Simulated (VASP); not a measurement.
**AlAs (space group P6_3mc): computed properties**

All values below come from r2SCAN meta-GGA, VASP's PBE PAW potentials (set 64) (plane waves; VASP).

For AlAs, the space group is P6_3mc (186). The cell is a = b = 4.0056 Å, c = 6.5817 Å, α = β = 90.00°, γ = 120.00°. The volume per atom comes out as 22.86 Å³/atom and the band gap (over mesh and band path) is 2.12 eV. The smallest direct gap (over mesh and band path) is 2.28 eV. The band-edge character is indirect, Γ to M. The density is 3.70 g/cm³.

Space group P6₃mc (No. 186); a = b = 4.0056 Å, c = 6.5817 Å, α = β = 90.00°, γ = 120.00°

```csv
atom,site,symmetry,x,y,z
Al,2b,3m.,0.3333,0.6667,0.0007
As,2b,3m.,0.3333,0.6667,0.3753
```

The structure comes from a computed database's AlAs entry (P6_3mc); how it stands against other phases isn't given here. It was relaxed first. Symmetry was kept, so distortions that lower it aren't found.
